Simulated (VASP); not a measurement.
Calculation: LDA (Ceperley-Alder, Perdew-Zunger), VASP's LDA PAW potentials (set 64) (plane waves; VASP).

A VASP calculation is set up with these files.

### INCAR
```
# general
SYSTEM  = MgSe
PREC    = Accurate
ENCUT   = 400
LREAL   = F
LASPH   = T
NBANDS  = 24

# electronic loop
EDIFF   = 1E-7
NELM    = 100
ALGO    = Normal
LMAXMIX = 4

# smearing
ISMEAR  = 0
SIGMA   = 0.01

# output
LWAVE   = F
LCHARG  = F
NEDOS   = 1001

# other
LOPTICS = T
CSHIFT  = 0.1
```

**POSCAR**
```
MgSe
1
    0.0000000000     2.6916030982     2.6916030982
    2.6916030982     0.0000000000     2.6916030982
    2.6916030982     2.6916030982     0.0000000000
Mg Se
1 1
Direct
  0.0000000000   0.0000000000   0.0000000000
  0.5000000000   0.5000000000   0.5000000000
```

**KPOINTS**
```
Regular mesh
0
gamma
  15 15 15
```

POTCAR, in this order: Mg Se (LDA.64 set). Program: vasp_std.

**Question.** What does the run give for the energy per atom (σ→0)?

**Answer.** 
The energy per atom (σ→0) is -4.301 eV/atom.

### OSZICAR
```
...
DAV:   7    -0.860510657875E+01    0.49456E-01   -0.13047E-01  7296   0.814E-01    0.939E-01
DAV:   8    -0.860180204626E+01    0.33045E-02   -0.64031E-03  6712   0.239E-01    0.213E-01
DAV:   9    -0.860173262440E+01    0.69422E-04   -0.23405E-04  7200   0.421E-02    0.974E-02
DAV:  10    -0.860172895535E+01    0.36691E-05   -0.26340E-05  7072   0.131E-02    0.456E-02
DAV:  11    -0.860172775388E+01    0.12015E-05   -0.14848E-06  7040   0.331E-03    0.748E-03
DAV:  12    -0.860172771759E+01    0.36296E-07   -0.19392E-07  7248   0.117E-03
   1 F= -.86017277E+01 E0= -.86017277E+01  d E =-.330690E-15
 imaginary and real dielectric function
```

The compound is MgSe in the rock salt structure. It was relaxed first.
